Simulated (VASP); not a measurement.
Method: HSE06 screened hybrid (exact exchange on a k-mesh reduced by 3x3x1) with D3 dispersion (Becke-Johnson damping), VASP's PBE PAW potentials (set 64) (plane waves; VASP 6.6.1).

VASP input:

**KPOINTS**
```
Regular mesh
0
gamma
 12 12 1
0 0 0
```

### POSCAR
```
HfS2, 2 layers
50.0925280
  0.0720724077   0.0000000000   0.0000000000
 -0.0360362038   0.0624165321   0.0000000000
  0.0000000000   0.0000000000   0.4999999955
S Hf
4 2
direct
  0.6666670000   0.3333330000   0.3240175876
  0.3333330000   0.6666670000   0.4400822138
  0.6666670000   0.3333330000   0.5599177862
  0.3333330000   0.6666670000   0.6759824124
  0.0000000000   0.0000000000   0.3821015993
  1.0000000000   0.0000000000   0.6178984007
```

INCAR:
```
! general
SYSTEM  =HfS2, 2 layers
PREC    =Normal
ENCUT   =400   ! plane-wave cut-off (eV)
LREAL   =.False.   ! projection in real space or not
LASPH   =.True.
ISYM    =3
SYMPREC =1E-4

! electronic loop
EDIFF   =1E-5   ! SCF stop (eV)
NELM    =50   ! most electronic steps
NELMIN  =4
ALGO    =Normal   ! blocked Davidson
LMAXMIX =6   ! l cut-off of mixed one-centre charges

! smearing
ISMEAR  =0   ! Gaussian
SIGMA   =0.05

! functional
GGA     =PE
IVDW    =12
LHFCALC =.True.
AEXX    =0.25
HFSCREEN=0.2   ! 1/Angstrom
PRECFOCK=Fast

! ions
ISIF    =0

! output
LWAVE   =.False.
LCHARG  =.False.
LVHAR   =.True.

! other
NKREDX  =3
NKREDY  =3
```

POTCAR, in this order: S Hf_pv (PBE.64 set). Program: vasp_std. Read from the step before: WAVECAR.

Output

**stdout**
```
 POSCAR found type information on POSCAR S Hf
 POSCAR found :  2 types and       6 ions
 Reading from existing POTCAR
 Reading from existing POTCAR

 -----------------------------------------------------------------------------
|                                                                             |
|     EEEEEEE  RRRRRR   RRRRRR   OOOOOOO  RRRRRR      ###     ###     ###     |
|     E        R     R  R     R  O     O  R     R     ###     ###     ###     |
|     E        R     R  R     R  O     O  R     R     ###     ###     ###     |
|     EEEEE    RRRRRR   RRRRRR   O     O  RRRRRR       #       #       #      |
|     E        R   R    R   R    O     O  R   R                               |
|     E        R    R   R    R   O     O  R    R      ###     ###     ###     |
|     EEEEEEE  R     R  R     R  OOOOOOO  R     R     ###     ###     ###     |
|                                                                             |
|     Unsupported xc functional, please specify VDW_S6, VDW_S8, VDW_A1        |
|     and VDW_A2 in the INCAR file.                                           |
|                                                                             |
|       ---->  I REFUSE TO CONTINUE WITH THIS SICK JOB ... BYE!!! <----       |
|                                                                             |
 -----------------------------------------------------------------------------
```

VASP stops with an error: Unsupported xc functional, please specify VDW_S6, VDW_S8, VDW_A1 and VDW_A2 in the INCAR file. ----> I REFUSE TO CONTINUE WITH THIS SICK JOB ... BYE!!! <----

Exact exchange is summed on a reduced mesh (NKRED).

The cell is a sheet with vacuum, built from HfS2 (1T layered).
